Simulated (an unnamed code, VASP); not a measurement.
## ZrS2 in two plane-wave programs

One calculation is typed for both programs; each brings its own data sets. How far apart do they land? Of the first pair: The structure shown is the start of the unnamed-code relaxation below; VASP solves that cell, so the two are compared at the walk's first step.

Program: the unnamed code. Level of theory: plane waves, with VASP 6.6.1 beside it; PBE with D3(BJ). Results are calculated unless marked as measured.

**1. Starting point**

Symmetry: P-3m1, No. 164, trigonal system. Conventional cell: a = 3.630 Å, b = 3.630 Å, c = 5.830 Å, α = 90.00°, β = 90.00°, γ = 120.00°. S has 3 Zr at 2.55 Å nearest. Zr has 6 S at 2.55 Å nearest. Farther neighbours and most contacts between anions are not listed.

**2. The unnamed code: relaxation, PBE with D3(BJ)**

The unnamed code runs on its default PAW (the set named soft_2) files.

The two programs are compared at the cell with which this relaxation starts, whose forces are those of its first step.

input.yaml reads:

```yaml
crystal:
  lattice:
    - [3.63, 0.0, 0.0]
    - [-1.815, 3.1436722157, 0.0]
    - [0.0, 0.0, 5.83]
  atoms:
    - { symbol: S, position: [0.3333333333, 0.6666666667, 0.0] }
    - { symbol: Zr, position: [0.0, 0.0, 0.2487135506] }
    - { symbol: S, position: [0.6666666667, 0.3333333333, 0.4974271012] }
kpoints:
  mp_grid: { grid: [8, 8, 4] }
scf:
  occupations: { method: fixed }
  max_iter: 120
hamiltonian:
  xc: pbe
  dispersion: d3bj
output: {}
relax:
  f_tol: 0.01
  max_steps: 40
  cell: { fix: [a, b, angles] }
```

Started as:

```bash
> dft run input.yaml --threads 4 --pin off --max-ram 10240MiB --backend cpu --events-out ev --progress --plain --runs-dir out
```

Numbers of over 12 decimals in the logs are rounded to 6 here.

Output:

```text
Engine: dft, x86_64-unknown-linux-gnu
Pseudopotentials: kind: paw
Pseudopotential: S, paw, valence charge 6, recommended cutoff 420 eV (normal), S.paw
Pseudopotential: Zr, paw, valence charge 12, recommended cutoff 420 eV (normal), Zr.paw
Functional definition: PBE
  parameter kappa = 0.804
  parameter beta = 0.066725
  exchange = pbe_x(kappa = kappa, mu = beta*pi^2/3)
  correlation = pbe_c(beta = beta)
Crystal: 3 atoms, lattice volume = 66.529 Å³
Basis set: ecut = 420 eV, 1291 PW (Γ), exchange–correlation on 50×50×80 points (8 copies of the dense FFT grid, shifted against one another)
Bands: 16, of which v1, the nominal top of the filled ones, is band 12 counted from 1 (11 counted from 0)
Symmetry: 12 space group operations
Space group: P-3m1 (ITA 164), of the structure as read, at distance tolerance 4.1e-5 Å
k-points: 35 of 256
Non-local potential: S, projectors of the file, l = 0: 2, l = 1: 2, l = 2: 2
Non-local potential: Zr, projectors of the file, l = 0: 3, l = 1: 2, l = 2: 2, l = 3: 2
PAW form: soft (Blöchl's): semilocal exchange-correlation on the pseudo side does not see the compensation charge
PAW one-centre angular grid: S, 110 points (default); XC on 64 Gauss nodes
PAW one-centre angular grid: Zr, 590 points (default); XC on 64 Gauss nodes
Initial density: superposition of atomic densities (neutral atoms: chi_scale 0, normalization atom), corrected by the library's trained network
Initial wavefunctions: pseudopotential atomic-orbital guess
Functional: x = pbe(κ = 0.804, μ = 0.219515), c = pbe(β = 0.066725)
SCF iter   1: F=—  HF=-5993.661893 eV  |F-HF|=—  |Δ(HF+E_count)|=         —  Δρ=1.36e-3  dr2=1.77e-3  ethr=1.77e-3  ⟨swp⟩=4.9  Hψ=2751  notcnv=0  defer=58
preconditioner: auto → Resta (q_TF=auto, 2.302 Å⁻¹)  ε∞=6.3  [insulator: Δε(μ)=0.813 eV  Ē_g=7.895 eV  n_scr=22 (ndim 8)  ℏωp=18.2 eV  f_vac=0.013  ε∞_Penn≈6.3]
SCF iter   2: F=—  HF=-5993.660851 eV  |F-HF|=—  |Δ(HF+E_count)|=   1.04e-3  Δρ=7.07e-4  dr2=3.66e-4  ethr=7.36e-6  ⟨swp⟩=2.2  Hψ=1222  notcnv=0  defer=70
SCF iter   3: F=—  HF=-5993.661041 eV  |F-HF|=—  |Δ(HF+E_count)|=   1.89e-4  Δρ=1.53e-4  dr2=1.35e-5  ethr=1.52e-6  ⟨swp⟩=2.0  Hψ=816  notcnv=0  defer=68
SCF iter   4: F=—  HF=-5993.661136 eV  |F-HF|=—  |Δ(HF+E_count)|=   9.56e-5  Δρ=4.56e-5  dr2=1.97e-6  ethr=5.64e-8  ⟨swp⟩=2.1  Hψ=835  notcnv=0
SCF iter   5: F=—  HF=-5993.661138 eV  |F-HF|=—  |Δ(HF+E_count)|=   1.40e-6  Δρ=1.12e-5  dr2=1.54e-7  ethr=8.20e-9  ⟨swp⟩=2.0  Hψ=789  notcnv=0
SCF iter   6: F=-5993.661138 eV  HF=-5993.661138 eV  |F-HF|=1.68e-8  |Δ(HF+E_count)|=   1.26e-7  Δρ=4.90e-6  dr2=3.50e-8  ethr=4.17e-10  ⟨swp⟩=4.2  Hψ=1956  notcnv=0
SCF 1 converged in 6 iterations: F = -5993.661138 eV  dr2 = 3.50e-8
  greatest PAW one-centre occupation: 0.995 electrons in one spin orbital (limit 2), on the Zr atom at site 1 (counted from 0), in its partial waves of l = 0
relax step   1: F+E_penalty+E_count = -5993.66113763 eV  Δ(F+E_penalty+E_count) = +0.000e0 eV  max|allowed force component| = 1.951e-1 eV/Å  Δτ_max = 0.0000 Å  P = +0.758 GPa  Ω = 66.529 Å³  fix = [a, b, alpha, beta, gamma]  reactions: a +0.897, b +0.897 GPa  (6 SCF iters, dr2 threshold 1.00e-7 eV, accepted)
[...]
relax step   2: F+E_penalty+E_count = -5993.66186619 eV  Δ(F+E_penalty+E_count) = -7.286e-4 eV  max|allowed force component| = 2.569e-1 eV/Å  Δτ_max = 0.0651 Å  P = -0.952 GPa  Ω = 65.118 Å³  energy of the carried Pulay correction = +1.550e-4 eV  fix = [a, b, alpha, beta, gamma]  reactions: a -0.715, b -0.715 GPa  (6 SCF iters, dr2 threshold 3.00e-7 eV, accepted)
[...]
relax step   3: F+E_penalty+E_count = -5993.66722797 eV  Δ(F+E_penalty+E_count) = -5.362e-3 eV  max|allowed force component| = 1.601e-2 eV/Å  Δτ_max = 0.0278 Å  P = +0.028 GPa  Ω = 65.512 Å³  energy of the carried Pulay correction = +1.114e-4 eV  fix = [a, b, alpha, beta, gamma]  reactions: a +0.162, b +0.162 GPa  (5 SCF iters, dr2 threshold 3.00e-7 eV, accepted)
[...]
relax step   4: F+E_penalty+E_count = -5993.66735197 eV  Δ(F+E_penalty+E_count) = -1.240e-4 eV  max|allowed force component| = 1.882e-3 eV/Å  Δτ_max = 0.0019 Å  P = +0.145 GPa  Ω = 65.354 Å³  energy of the carried Pulay correction = +1.288e-4 eV  fix = [a, b, alpha, beta, gamma]  reactions: a +0.239, b +0.239 GPa  (4 SCF iters, dr2 threshold 1.42e-7 eV, accepted)
[...]
relax step   5: F+E_penalty+E_count = -5993.66723772 eV  Δ(F+E_penalty+E_count) = +1.143e-4 eV  max|allowed force component| = 1.790e-3 eV/Å  Δτ_max = 0.0000 Å  P = +0.143 GPa  Ω = 65.354 Å³  fix = [a, b, alpha, beta, gamma]  reactions: a +0.238, b +0.238 GPa  stress off target by 4.70e-2 GPa on what of the cell is left free  SCF on the basis re-selected at this cell (its energy is not comparable with the rows above)  (6 SCF iters)
basis re-selected at this cell: Δ(F+E_penalty+E_count) = +1.143e-4 eV, ΔP = -0.002 GPa vs the last step (what re-selecting the basis moved, of the pressure what is left beyond the Pulay correction that the steps carried, after the strain that the cell walked since its last selection, with what the two solves' SCF thresholds leave and, on support functions, any second-order correction that the steps lacked; it is no m [...]
SCF converged after 6 iterations
Free energy (F): -5993.667238 eV
Harris-Foulkes:  -5993.667238 eV  (|F-HF|=8.19e-12)
Internal energy: -5993.667238 eV  (E = F + TS)
E sigma→0 (E₀):  -5993.667238 eV
Fermi energy:    7.807789 eV
--- Per-component energies (eV) ---
  E_band       = -151.890475
  E_kinetic    = 547.793609
  E_local      = -1224.051326  (includes V_loc(G=0)·N_el)
  E_nonlocal   = 134.713483
  E_hartree    = 423.247954
  E_xc         = -357.309051
  E_vxc        = -367.577716  (∫ρ·V_xc dr)
  E_paw        = -4153.888542  (= ΣΔE_a)
  E_vpaw       = -89.264465  (= ΣTr[D̂ρ^β])
  E_aug_tail   = 0.000027  (compensation charges beyond the density's cutoff)
  E_ewald      = -1363.081423
  E_disp       = -1.091969  (pairwise vdW)
  E_smearing   = -0.000000  (= −TS)
  E_closure    = 0.000000  (closes the sum)
  Σ components = -5993.667238   (vs F -5993.667238, Δ=0.00e0)
--- Forces (eV/Å), atoms counted from 1 ---
  atom   1  S      0.00000000     0.00000000     0.00178951
  atom   2  Zr     0.00000000     0.00000000     0.00000000
  atom   3  S     -0.00000000    -0.00000000    -0.00178951
  max |Σ_I F_I| component: 5.30e-31 eV/Å
--- Stress (GPa, compression-positive) ---
        0.237927       0.000000       0.000000
        0.000000       0.237927       0.000000
        0.000000       0.000000      -0.047045
  P = ⅓ Tr σ = 0.1429 GPa (1.429 kbar)
--- Relaxed structure (4 steps of the walk, 4 accepted, 1 SCFs on fresh bases) ---
  F+E_penalty+E_count = -5993.66723772 eV   max|allowed force component| = 1.790e-3 eV/Å   (the final SCF, on the basis selected at the relaxed cell)
  cell:  # Å, volume = 65.3538 Å³
    - [3.630000, 0, 0]
    - [-1.815000, 3.143672, 0]
    - [0, 0, 5.726996]
  atoms:
    - { symbol: S, position: [0.333333, 0.666667, -0.00671151] }
    - { symbol: Zr, position: [0, 0, 0.248714] }
    - { symbol: S, position: [0.666667, 0.333333, 0.504139] }
```

The job ended after 2.3 s (4 threads of AMD EPYC 7B13 (Zen 3), shared host; peak memory 0.45 GiB).

The column dr2 measures how far the density is from self-consistency, as an energy; F and HF (Harris–Foulkes) agree once it is small.

**3. VASP: single point, PBE with D3(BJ), start cell, pair 1**

The same cell, functional and mesh now go to VASP, with its own data sets.

Lines of VASP's logs that name or quote its potential files are left out.

INCAR reads:

```
SYSTEM = ZrS2
PREC = Accurate
ENCUT = 400
EDIFF = 1E-06
NELM = 120
ISMEAR = 0
SIGMA = 0.01
LREAL = .FALSE.
ALGO = Normal
GGA = PE
IVDW = 12
NBANDS = 18
LASPH = .TRUE.
LORBIT = 11
LWAVE = .FALSE.
LCHARG = .FALSE.
ISIF = 2
GGA_COMPAT = .FALSE.
EFERMI = MIDGAP
```

POSCAR reads:

```
ZrS2
1.0
    3.6300000000      0.0000000000      0.0000000000
   -1.8150000000      3.1436720000      0.0000000000
    0.0000000000      0.0000000000      5.8300000000
S Zr
2 1
Direct
    0.3333333333      0.6666666667      1.0000000000
    0.6666666667      0.3333333333      0.4974271012
    0.0000000000      0.0000000000      0.2487135506
```

KPOINTS reads:

```
Automatic mesh
0
Gamma
8 8 4
0 0 0
```

Potentials, in the order of the species: S and Zr_sv (PBE family, release 64).

Started as:

```bash
> mpirun -np 1 vasp_std
```

Output:

```text
[banner, memory and clock lines left out]
running    1 mpi-ranks, on    1 nodes
 distrk:  each k-point on    1 cores,    1 groups
 distr:  one band on    1 cores,    1 groups

 POSCAR found type information on POSCAR S Zr
 POSCAR found :  2 types and       3 ions
 LDA part: xc-table for (Slater+PW92), standard interpolation
 POSCAR, INCAR and KPOINTS ok, starting setup
 FFT: planning ... GRIDC
 FFT: planning ... GRID_SOFT
 FFT: planning ... GRID
 WAVECAR not read
 entering main loop
       N       E                     dE             d eps       ncg     rms          rms(c)
DAV:   1     0.142338554069E+03    0.14234E+03   -0.10676E+04  1260   0.100E+03
DAV:   2    -0.132163293666E+02   -0.15555E+03   -0.15293E+03  1628   0.272E+02
DAV:   3    -0.231559588659E+02   -0.99396E+01   -0.99079E+01  2206   0.576E+01
DAV:   4    -0.233999916244E+02   -0.24403E+00   -0.24383E+00  1746   0.854E+00
DAV:   5    -0.234088758281E+02   -0.88842E-02   -0.88832E-02  1952   0.129E+00    0.167E+01
DAV:   6    -0.214295836034E+02    0.19793E+01   -0.63694E+00  1410   0.144E+01    0.810E+00
DAV:   7    -0.213723117507E+02    0.57272E-01   -0.59300E-01  1932   0.427E+00    0.395E+00
DAV:   8    -0.213787155864E+02   -0.64038E-02   -0.82975E-02  1530   0.181E+00    0.724E-01
DAV:   9    -0.213786875092E+02    0.28077E-04   -0.11324E-02  1474   0.673E-01    0.514E-01
DAV:  10    -0.213789757545E+02   -0.28825E-03   -0.22062E-03  1602   0.335E-01    0.245E-01
DAV:  11    -0.213789128615E+02    0.62893E-04   -0.20867E-04  1606   0.100E-01    0.557E-02
DAV:  12    -0.213789377554E+02   -0.24894E-04   -0.80825E-05  1424   0.553E-02    0.369E-02
DAV:  13    -0.213789360925E+02    0.16630E-05   -0.53764E-06  1584   0.123E-02    0.154E-02
DAV:  14    -0.213789362343E+02   -0.14183E-06   -0.10331E-06  1238   0.567E-03
   1 F= -.22448221E+02 E0= -.22448221E+02  d E =0.000000E+00
```

From OUTCAR (step 3):

```text
ion  position               nearest neighbor table
   1  0.333  0.667  0.000-   3 2.55   3 2.55   3 2.55
   2  0.667  0.333  0.497-   3 2.55   3 2.55   3 2.55
   3  0.000  0.000  0.249-   1 2.55   2 2.55   2 2.55   1 2.55   2 2.55   1 2.55

  LATTYP: Found a hexagonal cell.
 ALAT       =     3.6300000000
 C/A-ratio  =     1.6060606061

 Subroutine GETGRP returns: Found 12 space group operations
 (whereof  6 operations were pure point group operations)

The static configuration has the point symmetry C_3v.
 The point group associated with its full space group is D_3d.

 Found     35 irreducible k-points:

   k-points           NKPTS =     35   k-points in BZ     NKDIM =     35   number of bands    NBANDS=     18

   dimension x,y,z NGX =    24 NGY =   24 NGZ =   40
   dimension x,y,z NGXF=    48 NGYF=   48 NGZF=   80

   ENCUT  =  400.0 eV  29.40 Ry    5.42 a.u.   5.92  5.92  9.51*2*pi/ulx,y,z

   NELECT =      24.0000    total number of electrons

 k-points in reciprocal lattice and weights: Automatic mesh
   0.00000000  0.00000000  0.00000000       0.004
   0.12500000  0.00000000  0.00000000       0.023
   0.25000000  0.00000000  0.00000000       0.023
   0.37500000  0.00000000  0.00000000       0.023
   0.50000000  0.00000000  0.00000000       0.012
   0.12500000  0.12500000  0.00000000       0.023
   0.25000000  0.12500000  0.00000000       0.047
   0.37500000  0.12500000  0.00000000       0.047
   0.25000000  0.25000000  0.00000000       0.023
[...]
0.25000000  0.25000000  0.50000000       0.023
   0.37500000  0.25000000  0.50000000       0.023

 average (electrostatic) potential at core
       1 -85.6061       2 -85.6061       3 -78.9633

 E-fermi :   5.3437

 k-point     1 :       0.0000    0.0000    0.0000
  band No.  band energies     occupation
    ...
      8       2.0693      2.00000
      9       2.0693      2.00000
     10       4.8205      2.00000
     11       4.8205      2.00000
     12       4.9357      2.00000
     13       6.4829      0.00000
     14       6.4829      0.00000
     15       7.2191      0.00000
     16       9.8356      0.00000
     17       9.8356      0.00000
    ...

 k-point     2 :       0.1250    0.0000    0.0000
  band No.  band energies     occupation
    ...
      8       1.9164      2.00000
      9       2.1668      2.00000
     10       3.8471      2.00000
     11       4.4009      2.00000
     12       4.9191      2.00000
     13       6.5527      0.00000
     14       6.9698      0.00000
     15       7.4046      0.00000
     16       9.5209      0.00000
     17       9.8163      0.00000
    ...

 k-point     3 :       0.2500    0.0000    0.0000
  band No.  band energies     occupation
    ...
      8       1.7600      2.00000
      9       2.3362      2.00000
     10       2.3515      2.00000
     11       3.8675      2.00000
     12       4.4153      2.00000
     13       6.3084      0.00000
     14       7.6353      0.00000
     15       7.9073      0.00000
     16       9.9270      0.00000
     17      10.0348      0.00000
    ...

 Edisp (eV)   -1.06928

  Total       0.34232     0.34232     0.18754     0.00000     0.00000     0.00000
  in kB       8.24383     8.24382     4.51638     0.00000     0.00000     0.00000
  external pressure =        7.00 kB  Pullay stress =        0.00 kB

  energy-cutoff  :      400.00
  volume of cell :       66.53
      direct lattice vectors                 reciprocal lattice vectors
     3.630000000  0.000000000  0.000000000     0.275482094  0.159049672  0.000000000
    -1.815000000  3.143672000  0.000000000     0.000000000  0.318099344  0.000000000
     0.000000000  0.000000000  5.830000000     0.000000000  0.000000000  0.171526587

 POSITION                                       TOTAL-FORCE (eV/Angst)
 -----------------------------------------------------------------------------------
     -0.00000      2.09578      0.00000         0.000000     -0.000000     -0.204861
      1.81500      1.04789      2.90000        -0.000000      0.000000      0.204861
      0.00000      0.00000      1.45000        -0.000000      0.000000     -0.000000
 -----------------------------------------------------------------------------------
    total drift:                                0.000000     -0.000000     -0.000003

  FREE ENERGIE OF THE ION-ELECTRON SYSTEM (eV)
  ---------------------------------------------------
  free  energy   TOTEN  =       -22.4482212184 eV

  energy  without entropy=      -22.4482212184  energy(sigma->0) =      -22.44822122

 total charge
# of ion       s       p       d       tot
------------------------------------------
    1        1.346   2.420   0.000   3.766
    2        1.346   2.420   0.000   3.766
    3        2.175   6.028   1.466   9.668
--------------------------------------------------
tot          4.867  10.867   1.466  17.200

[... 3 further parts left out ...]
```

The run ends at a pressure of 0.70 GPa, with forces up to 0.20 eV/Å.

**4. Differences**

Known differences besides the potentials themselves: fixed occupations in the unnamed code, narrow Gaussian smearing in VASP; the cutoff is 420 eV in the unnamed code and 400 eV in VASP. Total energies have different zeros and are not compared.

Forces (eV/Å; atoms numbered as in POSCAR):

```
atom       unnamed x, y, z          VASP x, y, z
  S1  0.000, 0.000, -0.195  0.000, 0.000, -0.205
  S2   0.000, 0.000, 0.195   0.000, 0.000, 0.205
 Zr3   0.000, 0.000, 0.000   0.000, 0.000, 0.000
```

The forces differ by 4.6 meV/Å r.m.s., which is 4.8 % of the r.m.s. force of 0.097 eV/Å (both taken over all components).

**5. The unnamed code: relaxation, PBE with D3(BJ)**

This run makes the geometry at which the two programs are then compared. The cell compared in this pair holds 65.35 Å³, against 66.53 Å³ for the pair before.

The structure compared here is the end of the unnamed-code relaxation.

This is the run of step 2 again, met here at its other cell.

**6. VASP: single point, PBE with D3(BJ), cell relaxed in part, pair 2**

The same cell, functional and mesh now go to VASP, with its own data sets.

INCAR, as its differences from that of step 3:

```diff
@@ -2,3 +2,3 @@
 PREC = Accurate
-ENCUT = 400
+ENCUT = 500
 EDIFF = 1E-06
```

POSCAR reads:

```
ZrS2
1.0
    3.6300000000      0.0000000000      0.0000000000
   -1.8150000000      3.1436722157      0.0000000000
    0.0000000000      0.0000000000      5.7269964135
S Zr
2 1
Direct
    0.3333333333      0.6666666667      0.9932884889
    0.6666666667      0.3333333333      0.5041386123
    0.0000000000      0.0000000000      0.2487135506
```

KPOINTS is that of step 3.

Started as:

```bash
> mpirun -np 1 vasp_std
```

Output:

```text
[... set-up lines as in an earlier step ...]
 entering main loop
       N       E                     dE             d eps       ncg     rms          rms(c)
DAV:   1     0.165053928855E+03    0.16505E+03   -0.12034E+04  1260   0.119E+03
DAV:   2    -0.118579139480E+02   -0.17691E+03   -0.17344E+03  1602   0.298E+02
DAV:   3    -0.231110798665E+02   -0.11253E+02   -0.11214E+02  2174   0.642E+01
DAV:   4    -0.233846966295E+02   -0.27362E+00   -0.27343E+00  1786   0.948E+00
[...]
DAV:  12    -0.213636080275E+02   -0.27127E-04   -0.83754E-05  1498   0.586E-02    0.373E-02
DAV:  13    -0.213636049742E+02    0.30533E-05   -0.70805E-06  1496   0.143E-02    0.141E-02
DAV:  14    -0.213636050514E+02   -0.77188E-07   -0.66188E-07   922   0.478E-03
   1 F= -.22455294E+02 E0= -.22455294E+02  d E =0.000000E+00
```

From OUTCAR (step 6):

```text
 Edisp (eV)   -1.09169

  Total       0.07813     0.07813    -0.01937    -0.00000     0.00000     0.00000
  in kB       1.91546     1.91546    -0.47481    -0.00000     0.00000     0.00000
  external pressure =        1.12 kB  Pullay stress =        0.00 kB

 POSITION                                       TOTAL-FORCE (eV/Angst)
 -----------------------------------------------------------------------------------
     -0.00000      2.09578      5.68856         0.000000     -0.000000     -0.005147
      1.81500      1.04789      2.88720         0.000000      0.000000      0.005147
      0.00000      0.00000      1.42438        -0.000000      0.000000      0.000000
 -----------------------------------------------------------------------------------
    total drift:                               -0.000000     -0.000000      0.000002

  FREE ENERGIE OF THE ION-ELECTRON SYSTEM (eV)
  ---------------------------------------------------
  free  energy   TOTEN  =       -22.4552937268 eV

  energy  without entropy=      -22.4552937268  energy(sigma->0) =      -22.45529373

[... 1 part as in an earlier step ...]

[... 2 further parts left out ...]
[key lines of the parts left out:]
E-fermi :   5.6057
```

The run ends at a pressure of 0.11 GPa, with forces up to 0.0051 eV/Å.

**7. Side by side**

What differs besides the data sets and the points named for the pairs above, as far as they apply: the cutoff is 420 eV in the unnamed code and 500 eV in VASP; the unnamed code's pressure holds a Pulay correction, VASP's none. Total energies have different zeros and are not compared.

Both answers:

```
              quantity  unnamed  VASP  difference
        pressure (GPa)    0.14   0.11       +0.03
gap on the k mesh (eV)   0.654  0.658      -0.004
```

The largest component of a force difference here is 7 meV/Å. A gap on the mesh is an upper bound, since the band edges may lie between its points.

**8. Results**

| Item | Value |
| --- | --- |
| r.m.s. force difference (single point, PBE with D3(BJ), start cell, pair 1) | 4.6 meV/Å |
| difference in gap on the k mesh (single point, PBE with D3(BJ), cell relaxed in part, pair 2) | -0.0040 eV |

The r.m.s. force difference is 4.6 meV/Å (single point, PBE with D3(BJ), start cell, pair 1), within the 12 meV/Å picked in this series as the mark of a large difference. Such differences can come from data sets, numerical settings and the points named under the comparisons, not from the functional's error against experiment.

[Lines on the potential files, build, host, timing and source positions are cut from VASP's logs without a mark.]

[Logs are printed without paths, hosts, clocks, repeated set-up lines and the standing remarks that a program may print on its own settings, such as how far it seeks lower states.]

[Hosts, paths, dates, database ids (printed as entryN), source tags and the programs' standing remarks are cut or masked in the printed files.]

[VASP runs that did not converge can be left out without a line of their own.]
